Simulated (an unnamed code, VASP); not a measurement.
**PdSeSF: VASP beside the unnamed code**

```xyz
4
Lattice="3.5950 0.0000 0.0000 -1.7975 3.1134 0.0000 0.0000 0.0000 18.0966" Properties=species:S:1:pos:R:3 pbc="T T T"
Pd    0.0000    0.0000    5.3684
S     0.0000    2.0756    6.5966
Se    1.7975    1.0378    4.0000
F     1.7975    3.1134    7.9420
```

Alike in both runs: functional PBE; dispersion D3(BJ); k mesh 9 × 9 × 1; occupations gaussian, width 0.05 eV; collinear spin.

The unnamed code relaxed the structure, and its values are those at the end. VASP's run is a single point on that final structure, the one shown.

|  | VASP | unnamed code |
| --- | --- | --- |
| version | VASP 6.6.1 | unnamed code |
| potentials or method | VASP PAW PBE potentials, release 64 (Pd, S, Se, F) | scalar-relativistic, plane waves, PAW |
| plane-wave cutoff (eV) | 520 | 420 |
| valence electrons in the cell | 29 | 47 |

|  | VASP | unnamed code | unnamed code less VASP |
| --- | --- | --- | --- |
| gap on the k mesh at the Fermi level (eV) | none | none | - |
| rms of the force components (eV/Å) | 0.096 | 0.091 | -0.0049 |
| net moment per atom (μB) | 0.25 | 0.25 | 0.000 |
| size of the moment on the site where the two differ most (μB) | 0.35 | 0.38 | +0.026 |
| work function, face that differs most (eV) | 5.28 | 5.28 | +0.005 |

Site moments also hang on the region over which each program counts them. A gap of «none» marks a metal or a gap that the smearing closes. With one functional, cell and mesh, what is left measures potentials, basis and numerics. The two sets of potentials don't hold the same shells in valence.

Run times:

|  | VASP | unnamed code |
| --- | --- | --- |
| wall time | not given | 60 s |
| run on | 1 core | 1 thread |
| processor | Intel Xeon 6975P-C (Granite Rapids) | Intel Xeon Platinum 8488C (Sapphire Rapids) |
| launch command | `mpirun -np 1 vasp_std > vasp.out` | `dft run input.yaml --threads 1 --pin off --max-ram 3072MiB --backend cpu --events-out ev --progress --plain --runs-dir out` |

Each run was timed once on a shared host, so it is rough. The unnamed code's time covers its whole relaxation, of 5 steps. The unnamed code was a development build. These times show the scale of the cost.
